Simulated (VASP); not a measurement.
Method: PBE GGA, VASP's PBE PAW potentials (set 64) (plane waves; VASP).

A VASP calculation is set up with these files.

**KPOINTS**
```
Automatic
0
Gamma
 9 9 9
0 0 0
```

**INCAR**
```
ALGO = Normal
EDIFF = 1E-6
EDIFFG = -0.02
ENCUT = 500
GGA = PE
IBRION = 2
ISIF = 3
ISMEAR = 1
LASPH = .TRUE.
LCHARG = .FALSE.
LMAXMIX = 4
LREAL = .FALSE.
LWAVE = .FALSE.
NELM = 100
NSW = 40
PREC = Accurate
PSTRESS = 200
SIGMA = 0.1
SYSTEM = Mg2Sn
```

POSCAR:
```
Mg2Sn
1.0
  0.0000000000   3.1068175399   3.1068175399
  3.1068175399   0.0000000000   3.1068175399
  3.1068175399   3.1068175399   0.0000000000
Mg Sn
2 1
Cart
  1.5534087700   1.5534087700   1.5534087700
  4.6602263099   4.6602263099   4.6602263099
  3.1068175399   3.1068175399   0.0000000000
```

POTCAR, in this order: Mg Sn_d (PBE.64 set). Program: vasp_std.

What VASP printed:

File OSZICAR:
```
       N       E                     dE             d eps       ncg     rms          rms(c)
DAV:   1     0.937825907150E+02    0.93783E+02   -0.85408E+03   920   0.152E+03
DAV:   2     0.259345483380E+00   -0.93523E+02   -0.90997E+02   940   0.324E+02
DAV:   3    -0.660978902863E+01   -0.68691E+01   -0.67480E+01  1163   0.832E+01
DAV:   4    -0.677808018139E+01   -0.16829E+00   -0.16825E+00  1074   0.143E+01
DAV:   5    -0.678385253465E+01   -0.57724E-02   -0.57722E-02  1297   0.247E+00    0.397E+00
DAV:   6    -0.656850672492E+01    0.21535E+00   -0.17425E-01  1080   0.208E+00    0.233E+00
DAV:   7    -0.649467930539E+01    0.73827E-01   -0.19391E-01  1015   0.352E+00    0.423E-01
DAV:   8    -0.649538420357E+01   -0.70490E-03   -0.10910E-02  1100   0.132E+00    0.166E-01
DAV:   9    -0.649555546680E+01   -0.17126E-03   -0.74925E-04  1130   0.329E-01    0.338E-02
DAV:  10    -0.649553614497E+01    0.19322E-04   -0.89183E-05  1015   0.675E-02    0.962E-03
DAV:  11    -0.649553701366E+01   -0.86869E-06   -0.81099E-06  1100   0.294E-02
   1 F= 0.99127027E+00 E0= 0.99125842E+00  d E =0.991270E+00
```

File OUTCAR:
```
------------------------ aborting loop because EDIFF is reached ----------------------------------------
  FORCE on cell =-STRESS in cart. coord.  units (eV):
  Direction    XX          YY          ZZ          XY          YZ          ZX
  --------------------------------------------------------------------------------------
  Total        7.5298921      7.5298921      7.5298921      0.0000000      0.0000000     -0.0000000
  in kB      201.1509540    201.1509540    201.1509540      0.0000000      0.0000000     -0.0000000
  external PRESSURE =       1.1509540 kB  Pullay stress =     200.0000000 kB
  volume of cell :       59.98
      direct lattice vectors                 reciprocal lattice vectors
     0.000000000  3.106817540  3.106817540    -0.160936390  0.160936390  0.160936390
     3.106817540  0.000000000  3.106817540     0.160936390 -0.160936390  0.160936390
     3.106817540  3.106817540  0.000000000     0.160936390  0.160936390 -0.160936390
  FREE ENERGIE OF THE ION-ELECTRON SYSTEM (eV)
  ---------------------------------------------------
  free  energy   TOTEN  =        -6.4955370137 eV

  energy  without entropy=       -6.4955725555  energy(sigma->0) =       -6.49554886
  enthalpy is  TOTEN    =         0.9912702664 eV   P V=        7.4868072801

 reached required accuracy - stopping structural energy minimisation
```
(Selected blocks of OUTCAR.)

OUTCAR:
```
 val. band max:        6.2194949898   @ k =   0.4444   0.4444   0.0000

 cond. band min:       6.3045721824   @ k =   0.0000   0.0000   0.0000


 Fermi energy:         6.2505837825

 k-point     1 :       0.0000    0.0000    0.0000
  band No.  band energies     occupation
      1     -14.8747      2.00000
      2     -14.8747      2.00000
      3     -14.8747      2.00000
      4     -14.8004      2.00000
      5     -14.8004      2.00000
      6      -4.1061      2.00000
      7       6.3046      0.21758
      8       6.3046      0.21757
      9       6.3046      0.21757
     10       8.9017      0.00000
     11       8.9017      0.00000
     12       8.9017      0.00000
     13       9.2476      0.00000

 k-point     2 :       0.1111    0.0000    0.0000
  band No.  band energies     occupation
      1     -14.8745      2.00000
      2     -14.8736      2.00000
      3     -14.8736      2.00000
      4     -14.8003      2.00000
      5     -14.8003      2.00000
      6      -3.9771      2.00000
      7       5.1510      2.00000
      8       6.1253      2.07068
      9       6.1253      2.07068
     10       8.8055      0.00000
     11       9.1896      0.00000
     12       9.1896      0.00000
     13      10.2900      0.00000

 k-point     3 :       0.2222    0.0000    0.0000
  band No.  band energies     occupation
      1     -14.8741      2.00000
      2     -14.8710      2.00000
      3     -14.8710      2.00000
      4     -14.7999      2.00000
      5     -14.7999      2.00000
      6      -3.6010      2.00000
      7       3.3804      2.00000
      8       5.7873      2.00000
      9       5.7873      2.00000
     10       8.4621      0.00000
     11       9.4131      0.00000
     12       9.4131      0.00000
     13      11.1161      0.00000

 k-point     4 :       0.3333    0.0000    0.0000
  band No.  band energies     occupation
      1     -14.8738      2.00000
      2     -14.8682      2.00000
      3     -14.8682      2.00000
...
```

Unless said otherwise, spin-orbit coupling is left out, though it shifts the bands of the heavy elements here.

The compound is Mg2Sn in the antifluorite structure. It was relaxed first under an external pressure of 20 GPa.
